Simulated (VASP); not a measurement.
OSZICAR of a VASP run on Cr (distorted bcc, AFM order):

### OSZICAR
```
       N       E                     dE             d eps       ncg     rms          rms(c)
DAV:   1     0.198330372295E+03    0.19833E+03   -0.12574E+04 19088   0.154E+03
DAV:   2    -0.149705327525E+02   -0.21330E+03   -0.21163E+03 19744   0.455E+02
DAV:   3    -0.219809769886E+02   -0.70104E+01   -0.69726E+01 24984   0.938E+01
DAV:   4    -0.220739760185E+02   -0.92999E-01   -0.92783E-01 22512   0.110E+01
DAV:   5    -0.220760073909E+02   -0.20314E-02   -0.20314E-02 26288   0.125E+00    0.189E+01
DAV:   6    -0.190286467313E+02    0.30474E+01   -0.18189E+01 20736   0.515E+01    0.496E+00
DAV:   7    -0.190504740169E+02   -0.21827E-01   -0.29512E-01 21384   0.750E+00    0.304E+00
DAV:   8    -0.190500762457E+02    0.39777E-03   -0.19303E-02 25616   0.165E+00    0.107E+00
DAV:   9    -0.190440647469E+02    0.60115E-02   -0.21852E-02 23208   0.133E+00    0.299E-01
DAV:  10    -0.190448810782E+02   -0.81633E-03   -0.24483E-03 27496   0.572E-01    0.131E-01
DAV:  11    -0.190450764161E+02   -0.19534E-03   -0.18139E-03 25200   0.246E-01    0.929E-02
DAV:  12    -0.190452253717E+02   -0.14896E-03   -0.29216E-03 23784   0.345E-01    0.448E-02
DAV:  13    -0.190452655924E+02   -0.40221E-04   -0.34335E-04 23664   0.132E-01    0.280E-02
DAV:  14    -0.190452798003E+02   -0.14208E-04   -0.15427E-04 23464   0.668E-02    0.157E-02
DAV:  15    -0.190452846258E+02   -0.48255E-05   -0.19465E-04 23840   0.809E-02    0.329E-03
DAV:  16    -0.190452853768E+02   -0.75100E-06   -0.10420E-05 22688   0.230E-02    0.158E-03
DAV:  17    -0.190452855069E+02   -0.13004E-06   -0.44919E-07  9504   0.810E-03
   1 F= -.19045286E+02 E0= -.19045249E+02  d E =-.108226E-03  mag=    -0.0000
```

**Question.** Which electronic solver shows in the log?

**Answer.** It is blocked Davidson (ALGO = Normal, or the opening steps of other solvers). The INCAR had ALGO = Normal.

**Question.** How was spin treated?

**Answer.** Collinear spin (ISPIN = 2): the summary line carries one mag value, 0.00 μB in the cell.

**Question.** Can the final energy be trusted as converged?

**Answer.** Self-consistency was reached. It stopped with EDIFF = 1E-6, NELM = 100 (PBE GGA, plane waves, VASP's PBE PAW potentials (set 64)).

The crystal is antiferromagnetic Cr in a two-atom bcc cell that was distorted on purpose: the edges are strained to 2.816, 2.844 and 2.888 Å, and the second atom is moved off the body centre along x (0.5086 instead of 0.5). The cell was not relaxed at this level. The run is one of a series of settings (SIGMA = 0.05 against the base run), some of them coarse on purpose.
